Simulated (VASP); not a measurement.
## Nb(100), as cut: electronic structure

Aim: model Nb(100) by a slab and find how far its highest filled level lies below the vacuum.

Program: VASP 6.6.1. Level of theory: PBE; plane waves and PAW (Nb_pv). Results are calculated unless marked as measured.

### 1. Starting point

The cell holds 7 atoms: 7 Nb. Cell: a = 3.300 Å, b = 3.300 Å, c = 27.900 Å, α = 90.0°, β = 90.0°, γ = 90.0°. Vacuum lies along c.

Coordinates:

```xyz
7
Lattice="3.3000 0.0000 0.0000 0.0000 3.3000 0.0000 0.0000 0.0000 27.9000" Properties=species:S:1:pos:R:3
Nb    0.0000    0.0000    9.0000
Nb    1.6500    1.6500   10.6500
Nb    0.0000    0.0000   12.3000
Nb    1.6500    1.6500   13.9500
Nb    0.0000    0.0000   15.6000
Nb    1.6500    1.6500   17.2500
Nb    0.0000    0.0000   18.9000
```

### 2. Potential and states of the slab

A static run writes the electrostatic potential without exchange and correlation (LVHAR), which is flat in the vacuum and gives the level to count from. The dipole correction cancels the field that unlike faces would set up across the vacuum.

INCAR reads:

```
SYSTEM = Nb
PREC = Normal
ENCUT = 300
EDIFF = 1E-06
NELM = 120
ISMEAR = -1
SIGMA = 0.1
LREAL = .FALSE.
ALGO = Fast
GGA = PE
NBANDS = 58
LORBIT = 11
LWAVE = .FALSE.
LCHARG = .TRUE.
IDIPOL = 3
LDIPOL = .TRUE.
DIPOL = 0.5 0.5 0.5
LVHAR = .TRUE.
LVACPOTAV = .TRUE.
LELF = .TRUE.
NEDOS = 1500
```

POSCAR reads:

```
Nb
1.0
    3.3000000000      0.0000000000      0.0000000000
    0.0000000000      3.3000000000      0.0000000000
    0.0000000000      0.0000000000     27.9000000000
Nb
7
Direct
    0.0000000000      0.0000000000      0.3225806452
    0.5000000000      0.5000000000      0.3817204301
    0.0000000000      0.0000000000      0.4408602151
    0.5000000000      0.5000000000      0.5000000000
    0.0000000000      0.0000000000      0.5591397849
    0.5000000000      0.5000000000      0.6182795699
    0.0000000000      0.0000000000      0.6774193548
```

KPOINTS reads:

```
Automatic mesh
0
Gamma
12 12 1
0 0 0
```

The projector-augmented-wave data sets are Nb_pv (PBE family, release 64).

Run with:

```bash
$ mpirun -np 2 vasp_std
```

The log of the run:

```text
[banner, memory and clock lines left out]
running    2 mpi-ranks, on    1 nodes
 distrk:  each k-point on    2 cores,    1 groups
 distr:  one band on    1 cores,    2 groups

 POSCAR found type information on POSCAR Nb
 POSCAR found :  1 types and       7 ions
 LDA part: xc-table for (Slater+PW92), standard interpolation
 POSCAR, INCAR and KPOINTS ok, starting setup
 FFT: planning ... GRIDC
 FFT: planning ... GRID_SOFT
 FFT: planning ... GRID
 WAVECAR not read
 entering main loop
       N       E                     dE             d eps       ncg     rms          rms(c)
DAV:   1     0.669110424351E+03    0.66911E+03   -0.31771E+04  3936   0.835E+02
DAV:   2    -0.334292335465E+02   -0.70254E+03   -0.67046E+03  3464   0.477E+02
DAV:   3    -0.739123882994E+02   -0.40483E+02   -0.37239E+02  4824   0.102E+02
DAV:   4    -0.763111274463E+02   -0.23987E+01   -0.23277E+01  4936   0.258E+01
DAV:   5    -0.763943956942E+02   -0.83268E-01   -0.82427E-01  5312   0.492E+00    0.452E+01
RMM:   6    -0.112397827626E+03   -0.36003E+02   -0.69301E+01  4976   0.276E+01    0.309E+01
RMM:   7    -0.114423453081E+03   -0.20256E+01   -0.41666E+01  4961   0.283E+01    0.290E+01
RMM:   8    -0.754615847065E+02    0.38962E+02   -0.17176E+01  4313   0.214E+01    0.208E+01
RMM:   9    -0.692954104731E+02    0.61662E+01   -0.17872E+00  3850   0.994E+00    0.120E+01
RMM:  10    -0.678690881290E+02    0.14263E+01   -0.17149E+00  4855   0.426E+00    0.698E+00
RMM:  11    -0.679416226892E+02   -0.72535E-01   -0.29511E-01  5206   0.191E+00    0.763E+00
RMM:  12    -0.677351442505E+02    0.20648E+00   -0.15350E-01  5064   0.131E+00    0.718E+00
RMM:  13    -0.673718243264E+02    0.36332E+00   -0.64198E-01  5198   0.359E+00    0.452E+00
RMM:  14    -0.673728916938E+02   -0.10674E-02   -0.17896E-01  5044   0.168E+00    0.307E+00
RMM:  15    -0.673676009091E+02    0.52908E-02   -0.28360E-02  4765   0.798E-01    0.289E+00
RMM:  16    -0.673670768231E+02    0.52409E-03   -0.10728E-02  4953   0.366E-01    0.259E+00
RMM:  17    -0.673587707347E+02    0.83061E-02   -0.10878E-02  4780   0.523E-01    0.146E+00
RMM:  18    -0.673576522058E+02    0.11185E-02   -0.48863E-03  5050   0.265E-01    0.103E+00
RMM:  19    -0.673572637005E+02    0.38851E-03   -0.21091E-03  5208   0.176E-01    0.438E-01
RMM:  20    -0.673570309805E+02    0.23272E-03   -0.68413E-04  5311   0.106E-01    0.385E-01
RMM:  21    -0.673570169567E+02    0.14024E-04   -0.30124E-04  5191   0.568E-02    0.240E-01
RMM:  22    -0.673570128690E+02    0.40876E-05   -0.43611E-04  4972   0.774E-02    0.327E-02
RMM:  23    -0.673570222844E+02   -0.94154E-05   -0.11521E-04  5479   0.376E-02    0.101E-02
RMM:  24    -0.673570574328E+02   -0.35148E-04   -0.41173E-05  4546   0.168E-02    0.161E-02
RMM:  25    -0.673570868310E+02   -0.29398E-04   -0.17745E-05  3906   0.996E-03    0.116E-02
RMM:  26    -0.673570967074E+02   -0.98764E-05   -0.84263E-06  3613   0.891E-03    0.126E-02
RMM:  27    -0.673571016612E+02   -0.49538E-05   -0.54525E-06  3565   0.761E-03    0.787E-03
RMM:  28    -0.673571034753E+02   -0.18142E-05   -0.24749E-06  3280   0.807E-03    0.702E-03
RMM:  29    -0.673571044114E+02   -0.93609E-06   -0.11050E-06  3166   0.400E-03
|                                                                             |
|           W    W    AA    RRRRR   N    N  II  N    N   GGGG   !!!           |
|           W    W   A  A   R    R  NN   N  II  NN   N  G    G  !!!           |
|           W    W  A    A  R    R  N N  N  II  N N  N  G       !!!           |
|           W WW W  AAAAAA  RRRRR   N  N N  II  N  N N  G  GGG   !            |
|           WW  WW  A    A  R   R   N   NN  II  N   NN  G    G                |
|           W    W  A    A  R    R  N    N  II  N    N   GGGG   !!!           |
|                                                                             |
|     Did not find any points to average over, which means that no vacuum     |
|     field-free region was found. Please increase the size of  your cell     |
|     in the dimension of the dipole correction to obtain accurate            |
|     workfunction values.                                                    |
|                                                                             |

   1 F= -.67357104E+02 E0= -.67194367E+02  d E =-.325475E+00
```

Wall time 4.1 min (2 MPI ranks of AMD EPYC 7R43, shared host); peak memory 0.33 GiB.

The logs omit lines about the potential files and the build; timing stands in the text.

From OUTCAR (step 2):

```text
ion  position               nearest neighbor table
   1  0.000  0.000  0.323-   2 2.86   2 2.86   2 2.86   2 2.86   3 3.30
   2  0.500  0.500  0.382-   1 2.86   1 2.86   1 2.86   1 2.86   3 2.86   3 2.86   3 2.86   3 2.86
                             4 3.30
   3  0.000  0.000  0.441-   4 2.86   4 2.86   4 2.86   4 2.86   2 2.86   2 2.86   2 2.86   2 2.86
                             5 3.30   1 3.30
   4  0.500  0.500  0.500-   3 2.86   5 2.86   3 2.86   5 2.86   3 2.86   5 2.86   3 2.86   5 2.86
                             2 3.30   6 3.30
   5  0.000  0.000  0.559-   4 2.86   4 2.86   4 2.86   4 2.86   6 2.86   6 2.86   6 2.86   6 2.86
                             3 3.30   7 3.30
   6  0.500  0.500  0.618-   7 2.86   7 2.86   7 2.86   7 2.86   5 2.86   5 2.86   5 2.86   5 2.86
                             4 3.30
   7  0.000  0.000  0.677-   6 2.86   6 2.86   6 2.86   6 2.86   5 3.30

  LATTYP: Found a simple tetragonal cell.
 ALAT       =     3.3000000000
 C/A-ratio  =     8.4545454545

 Subroutine GETGRP returns: Found 16 space group operations
 (whereof 16 operations were pure point group operations)

The static configuration has the point symmetry D_4h.

 Found     28 irreducible k-points:

   k-points           NKPTS =     28   k-points in BZ     NKDIM =     28   number of bands    NBANDS=     58

   dimension x,y,z NGX =    14 NGY =   14 NGZ =  120
   dimension x,y,z NGXF=    28 NGYF=   28 NGZF=  240

   ENCUT  =  300.0 eV  22.05 Ry    4.70 a.u.   4.66  4.66 39.40*2*pi/ulx,y,z

   NELECT =      77.0000    total number of electrons

 k-points in reciprocal lattice and weights: Automatic mesh
   0.00000000  0.00000000  0.00000000       0.007
   0.08333333  0.00000000  0.00000000       0.028
   0.16666667  0.00000000  0.00000000       0.028
   0.25000000  0.00000000  0.00000000       0.028
   0.33333333  0.00000000  0.00000000       0.028
   0.41666667  0.00000000  0.00000000       0.028
   0.50000000  0.00000000  0.00000000       0.014
   0.08333333  0.08333333  0.00000000       0.028
   0.16666667  0.08333333  0.00000000       0.056
[...]
0.50000000  0.41666667  0.00000000       0.028
   0.50000000  0.50000000  0.00000000       0.007

 dipolmoment           0.000000      0.000000     -0.000000 electrons x Angstroem

 average (electrostatic) potential at core
       1 -40.8575       2 -40.1102       3 -39.9918       4 -39.9596       5 -39.9918
       6 -40.1102       7 -40.8575

 E-fermi :   0.0922

 k-point     1 :       0.0000    0.0000    0.0000
  band No.  band energies     occupation
    ...
     31      -2.3096      2.00000
     32      -1.1844      1.99999
     33       0.1485      0.72562
     34       0.1706      0.62717
     35       0.1770      0.59983
     36       0.2607      0.31299
     37       0.2607      0.31299
     38       0.2935      0.23581
     39       0.2935      0.23581
     40       0.4589      0.04982
    ...

 k-point     2 :       0.0833    0.0000    0.0000
  band No.  band energies     occupation
    ...
     33      -0.1517      1.83954
     34       0.0274      1.31330
     35       0.0760      1.08111
     36       0.0806      1.05799
     37       0.0813      1.05454
     38       0.2651      0.30154
     39       0.2863      0.25103
     40       0.4087      0.08098
     41       0.5208      0.02714
     42       0.5725      0.01628
    ...

 k-point     3 :       0.1667    0.0000    0.0000
  band No.  band energies     occupation
    ...
     35      -0.3628      1.97910
     36      -0.1424      1.82525
     37      -0.0328      1.55456
     38       0.0054      1.40890
     39       0.1124      0.89942
     40       0.2168      0.44680
     41       0.7335      0.00327
     42       0.8136      0.00147
     43       0.8716      0.00082
     44       0.8873      0.00070
    ...

  Total       -3.6259072     -3.6259072     -1.8296574      0.0000000      0.0000000      0.0000000
  in kB      -19.1203214    -19.1203214     -9.6482439      0.0000000      0.0000000      0.0000000
  external PRESSURE =     -15.9629623 kB  Pullay stress =       0.0000000 kB

  energy-cutoff  :      300.00
  volume of cell :      303.83
      direct lattice vectors                 reciprocal lattice vectors
     3.300000000  0.000000000  0.000000000     0.303030303  0.000000000  0.000000000
     0.000000000  3.300000000  0.000000000     0.000000000  0.303030303  0.000000000
     0.000000000  0.000000000 27.900000000     0.000000000  0.000000000  0.035842294

 POSITION                                       TOTAL-FORCE (eV/Angst)
 -----------------------------------------------------------------------------------
      0.00000      0.00000      9.00000         0.000000     -0.000000      0.842993
      1.65000      1.65000     10.65000         0.000000     -0.000000     -0.879861
      0.00000      0.00000     12.30000         0.000000      0.000000     -0.404152
      1.65000      1.65000     13.95000         0.000000     -0.000000      0.000000
      0.00000      0.00000     15.60000        -0.000000     -0.000000      0.404152
      1.65000      1.65000     17.25000         0.000000     -0.000000      0.879861
      0.00000      0.00000     18.90000         0.000000      0.000000     -0.842993
 -----------------------------------------------------------------------------------
    total drift:                                0.000000      0.000000     -0.000000

  FREE ENERGIE OF THE ION-ELECTRON SYSTEM (eV)
  ---------------------------------------------------
  free  energy   TOTEN  =       -67.3571044114 eV

  energy  without entropy=      -67.0316290953  energy(sigma->0) =      -67.19436675

 vacuum level on the upper side and lower side of the slab         3.818         3.818

 total charge
# of ion       s       p       d       tot
------------------------------------------
    1        0.394   6.154   2.946   9.494
    2        0.429   6.314   3.081   9.825
    3        0.423   6.308   3.119   9.849
    4        0.426   6.306   3.123   9.854
    5        0.423   6.308   3.119   9.849
    6        0.429   6.314   3.081   9.825
    7        0.394   6.154   2.946   9.494
--------------------------------------------------
tot          2.918  43.858  21.415  68.191

[... 3 further parts left out ...]
```

This run has no spin polarisation. Its electron count is odd, so without a moment it is a metal by construction.

This step gave:

| Property | Result |
| --- | --- |
| electronic cycles | 29 |
| electrons | 77 |
| free energy (TOTEN) | -67.3571 eV |
| energy at zero smearing | -67.1944 eV |
| Fermi energy | 0.0922 eV |
| metallic | yes |
| DOS at the Fermi level | 9.698 states/eV/cell |
| dipole moment | 0, 0, 0 e·Å |
| vacuum levels | 3.818, 3.818 eV |
| work functions of the upper and lower face | 3.726, 3.726 eV |

The density of states has structure finer than the step of the table below, so its rows give means over 1 eV, whole bins alone (the curve runs from -12.0 to 7.22 eV). Peaks (eV: height): total -1.5: 11.5, -0.6: 11.4, 0.2: 11.7, 3.7: 12.1; Nb s -3.2: 1.24; Nb p -2.6: 0.605, -0.5: 1.09, 1.8: 0.593; Nb d -1.5: 8.65, 0.2: 8.23, 3.7: 10.7.

Table of density of states by energy, zero at the Fermi level; means over each step; values in states/eV/cell:

| energy (eV) | total | Nb s | Nb p | Nb d |
| --- | --- | --- | --- | --- |
| -7 | 0 | 0 | 0 | 0 |
| -6 | 0.0813 | 0.0482 | 0.00163 | 6.5e-5 |
| -5 | 0.545 | 0.295 | 0.0294 | 0.0100 |
| -4 | 2.01 | 0.671 | 0.130 | 0.552 |
| -3 | 7.98 | 1.19 | 0.430 | 4.16 |
| -2 | 9.03 | 0.442 | 0.537 | 6.00 |
| -1 | 10.6 | 0.164 | 0.775 | 7.47 |
| 0 | 9.98 | 0.167 | 0.844 | 6.80 |
| 1 | 5.97 | 0.0879 | 0.530 | 3.84 |
| 2 | 8.32 | 0.115 | 0.516 | 6.04 |
| 3 | 9.48 | 0.0811 | 0.249 | 8.15 |
| 4 | 8.70 | 0.132 | 0.234 | 7.46 |
| 5 | 1.28 | 0.0447 | 0.0937 | 0.944 |
| 6 | 0.0298 | 6.0e-4 | 0.00164 | 0.0211 |

Zero at the Fermi level. Table of planar average of the electrostatic potential by height:

| height (Å) | planar average of the electrostatic potential (eV) |
| --- | --- |
| 0 | 3.73 |
| 1 | 3.73 |
| 2 | 3.73 |
| 3 | 3.73 |
| 4 | 3.73 |
| 5 | 3.72 |
| 6 | 3.66 |
| 7 | 3.15 |
| 8 | -0.548 |
| 9 | -5.64 |
| 10 | -4.83 |
| 11 | -5.11 |
| 12 | -5.14 |
| 13 | -4.94 |
| 14 | -5.34 |
| 15 | -4.92 |
| 16 | -5.02 |
| 17 | -5.23 |
| 18 | -4.90 |
| 19 | -5.50 |
| 20 | 0.189 |
| 21 | 3.26 |
| 22 | 3.67 |
| 23 | 3.72 |
| 24 | 3.73 |
| 25 | 3.73 |
| 26 | 3.73 |
| 27 | 3.73 |

Density of states in the PAW spheres, an atom over height of the layer and energy from the Fermi level.

Ten even steps from '_' (0.00 states/eV) to '@' (2.14 states/eV), each cell a mean:
```
@@--::--::--@@
##==--++--==##
++==++++++==++
++==++++++==++
++++++++++++++
++**++**++**++
==++------++==
======--======
--++======++--
::--==--==--::
..::------::..
____......____
______________
______________
______________
______________
______________
______________
______________
______________
______________
______________
```
Columns: height of the layer (Å) from 9 to 18.9; rows upwards: energy from the Fermi level (eV) from -7.9 to 0.5.

Force by atom:

| atom | x (eV/Å) | y (eV/Å) | z (eV/Å) | size |
| --- | --- | --- | --- | --- |
| Nb1 | 0.000 | 0.000 | 0.843 | 0.843 |
| Nb2 | 0.000 | 0.000 | -0.880 | 0.880 |
| Nb3 | 0.000 | 0.000 | -0.404 | 0.404 |
| Nb4 | 0.000 | 0.000 | 0.000 | 0.000 |
| Nb5 | 0.000 | 0.000 | 0.404 | 0.404 |
| Nb6 | 0.000 | 0.000 | 0.880 | 0.880 |
| Nb7 | 0.000 | 0.000 | -0.843 | 0.843 |

Valence density in the ca plane at fractional y = 0.000, with atoms of Nb within 0.2 Å of it. It is the smooth field of the valence electrons, not physical close to the nuclei.

Ten even steps from '0' (0.0 e/Å³) to '9' (4.5 e/Å³), each cell a mean:
```
02687310002687410001588410001588510000000000
01343100001344200001244200001244200000000000
00011000000011000000011000000011000000000000
00000000000000000000000000000000000000000000
00000000000000000000000000000000000000000000
00000000000000000000000000000000000000000000
00122100000122100000122100000122100000000000
02575200001466310001466310001366410000000000
03798410002798410002699510002599610000000000
```
Columns run along c (16.0 Å, from fractional 0.28 to 0.86 of the cell), rows up along a (3.3 Å). Atoms in or near the plane, at fractional coordinates: Nb at (0.32, 0.00), Nb at (0.44, 0.00), Nb at (0.56, 0.00), Nb at (0.68, 0.00).

Electrostatic potential energy in the ca plane at fractional y = 0.000, with atoms of Nb within 0.2 Å of it. With pseudopotentials it is smooth inside the atoms' cores, unlike the true potential.

Ten even steps from '0' (-22 eV) to '9' (4 eV), each cell a mean:
```
53100258863100258874100247974100136899999999
64222478985322468985322368985322357899999999
86545689987555689987655689997654578999999999
98878899998888899999888899999887889999999999
98888999999888999999988999999988899999999999
87666889998766789998766789998766789999999999
75333579986433578986433578986433468999999999
63101368974201358974211258984200247899999999
52000258863000148863100147974100136899999999
```
Columns run along c (16.0 Å, from fractional 0.28 to 0.86 of the cell; values clipped at the 3rd and 97th percentile), rows up along a (3.3 Å). Atoms in or near the plane, at fractional coordinates: Nb at (0.32, 0.00), Nb at (0.44, 0.00), Nb at (0.56, 0.00), Nb at (0.68, 0.00).

ELF in the ca plane at fractional y = 0.000, with atoms of Nb within 0.2 Å of it. It is the smooth field of the valence electrons, not physical close to the nuclei.

Ten even steps from '0' (0.00) to '9' (0.55), each cell a mean:
```
26511565745511554745511553765611562111000050
24766657854655656865655655875666742111000000
22345568885444458886444457887555322221100000
33346898788644688788644688789864333322100000
33457997778766788778865788779985433332100000
22345678886433468886433468887654322221100000
23666658964655657875655646985666632211000000
26633656845632654745632654765633662111000020
36400465734400443634400343655500463111000020
```
Columns run along c (16.0 Å, from fractional 0.28 to 0.86 of the cell), rows up along a (3.3 Å). Atoms in or near the plane, at fractional coordinates: Nb at (0.32, 0.00), Nb at (0.44, 0.00), Nb at (0.56, 0.00), Nb at (0.68, 0.00).

The map of layer states is cut here 0.5 eV above the Fermi level, so it leaves out the states above that.

The vacuum level lies 3.73 eV above the Fermi level at the upper face; both faces agree, as the slab has next to no dipole.

The program found no field-free point at its default tolerance, but its printed level agrees with the flat part of the planar average.

On this mesh the fine structure of the density of states is sampling noise, and high empty states may be cut by the number of bands.

### 3. Derived quantities

This step: slab, PBE; plane waves and PAW (VASP 6.6.1).

This step runs nothing: it gathers the runs above.

### 4. Results

| Property | Result |
| --- | --- |
| work function of the clean slab | 3.73 eV |

What this shows: The work function is 3.73 eV at both faces. No atom was relaxed. The cell in the plane was kept as given and was not relaxed here.

[Lines on the potential files, build, host, timing and source positions are cut from VASP's logs without a mark.]

[Logs are printed without paths, hosts, clocks, repeated set-up lines and the standing remarks that a program may print on its own settings, such as how far it seeks lower states.]

[Hosts, paths, dates, database ids (printed as entryN), source tags and the programs' standing remarks are cut or masked in the printed files.]

[Runs that stopped without an error message from VASP are left out.]

[In band tables of VASP the shares of atoms and orbitals are scaled to a sum of 1 inside the atoms' spheres.]
